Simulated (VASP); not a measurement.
Output of a VASP run:

### OSZICAR
```
       N       E                     dE             d eps       ncg     rms          rms(c)
DAV:   1     0.891747087930E+02    0.89175E+02   -0.86874E+03   520   0.144E+03
DAV:   2    -0.128799837313E+01   -0.90463E+02   -0.88461E+02   520   0.304E+02
DAV:   3    -0.753995035352E+01   -0.62520E+01   -0.61318E+01   643   0.809E+01
DAV:   4    -0.770694790995E+01   -0.16700E+00   -0.16690E+00   649   0.146E+01
DAV:   5    -0.771344539265E+01   -0.64975E-02   -0.64972E-02   726   0.250E+00    0.324E+00
DAV:   6    -0.747789759547E+01    0.23555E+00   -0.26452E-01   635   0.225E+00    0.183E+00
DAV:   7    -0.741530493299E+01    0.62593E-01   -0.21996E-01   615   0.317E+00    0.473E-01
DAV:   8    -0.741671738423E+01   -0.14125E-02   -0.15914E-02   630   0.170E+00    0.165E-01
DAV:   9    -0.741692981080E+01   -0.21243E-03   -0.15664E-03   645   0.522E-01    0.375E-02
DAV:  10    -0.741691266477E+01    0.17146E-04   -0.13985E-04   607   0.811E-02    0.151E-02
DAV:  11    -0.741692570057E+01   -0.13036E-04   -0.52419E-05   588   0.656E-02    0.105E-02
DAV:  12    -0.741692588509E+01   -0.18452E-06   -0.11927E-06   561   0.140E-02
   1 F= -.80739717E+01 E0= -.80742061E+01  d E =-.807397E+01
       N       E                     dE             d eps       ncg     rms          rms(c)
DAV:   1    -0.742570465512E+01   -0.87790E-02   -0.27780E-01   640   0.877E+00    0.603E-01
DAV:   2    -0.741451833151E+01    0.11186E-01   -0.21310E-02   640   0.245E+00    0.267E-01
DAV:   3    -0.741230713453E+01    0.22112E-02   -0.57029E-03   655   0.121E+00    0.528E-02
DAV:   4    -0.741216626744E+01    0.14087E-03   -0.25658E-04   546   0.157E-01    0.148E-02
DAV:   5    -0.741215534920E+01    0.10918E-04   -0.14237E-05   788   0.315E-02    0.558E-03
DAV:   6    -0.741215390594E+01    0.14433E-05   -0.48493E-06   545   0.355E-02    0.185E-03
DAV:   7    -0.741215441220E+01   -0.50626E-06   -0.18813E-07   305   0.509E-03
   2 F= -.80750933E+01 E0= -.80753224E+01  d E =-.112154E-02
```

File OUTCAR:
```
------------------------ aborting loop because EDIFF is reached ----------------------------------------
 Edisp (eV)   -0.66294
  FORCE on cell =-STRESS in cart. coord.  units (eV):
  Direction    XX          YY          ZZ          XY          YZ          ZX
  --------------------------------------------------------------------------------------
  Total      -0.03254    -0.03254    -0.03254     0.00000     0.00000     0.00000
  in kB      -0.68116    -0.68116    -0.68116     0.00000     0.00000     0.00000
  external pressure =       -0.68 kB  Pullay stress =        0.00 kB
  volume of cell :       76.53
      direct lattice vectors                 reciprocal lattice vectors
     0.000000000  3.369804068  3.369804068    -0.148376579  0.148376579  0.148376579
     3.369804068  0.000000000  3.369804068     0.148376579 -0.148376579  0.148376579
     3.369804068  3.369804068 -0.000000000     0.148376579  0.148376579 -0.148376579
  FREE ENERGIE OF THE ION-ELECTRON SYSTEM (eV)
  ---------------------------------------------------
  free  energy   TOTEN  =        -8.0750932832 eV

  energy  without entropy=       -8.0757807657  energy(sigma->0) =       -8.07532244

 reached required accuracy - stopping structural energy minimisation
```
(Selected blocks of OUTCAR.)

POSCAR:
```
Mg2Sn
1
    0.0000000000     3.3800000000     3.3800000000
    3.3800000000     0.0000000000     3.3800000000
    3.3800000000     3.3800000000     0.0000000000
Mg Sn
2 1
Direct
  0.2500000000   0.2500000000   0.2500000000
  0.7500000000   0.7500000000   0.7500000000
  0.0000000000   0.0000000000   0.0000000000
```

Task: Reconstruct the remaining input files.

Result: This is not unique; one that fits is the input of the run itself, PBE GGA with D3 dispersion (zero damping), plane waves, VASP's PBE PAW potentials (set 64).

### KPOINTS
```
Automatic mesh
0
gamma
 7 7 7
```

INCAR:
```
ALGO = Normal
EDIFF = 1E-6
EDIFFG = -0.02
ENCUT = 520
GGA = PE
IBRION = 2
ISIF = 3
ISMEAR = 1
IVDW = 11
LASPH = T
LCHARG = F
LMAXMIX = 4
LREAL = F
LWAVE = F
NELM = 100
NSW = 60
PREC = Accurate
SIGMA = 0.1
SYSTEM = Mg2Sn
```

POTCAR, in this order: Mg Sn_d (PBE.64 set). Program: vasp_std.

The compound is Mg2Sn in the antifluorite structure. This run relaxes it. Symmetry was kept, so distortions that lower it aren't found. The start is the result of an earlier pass.
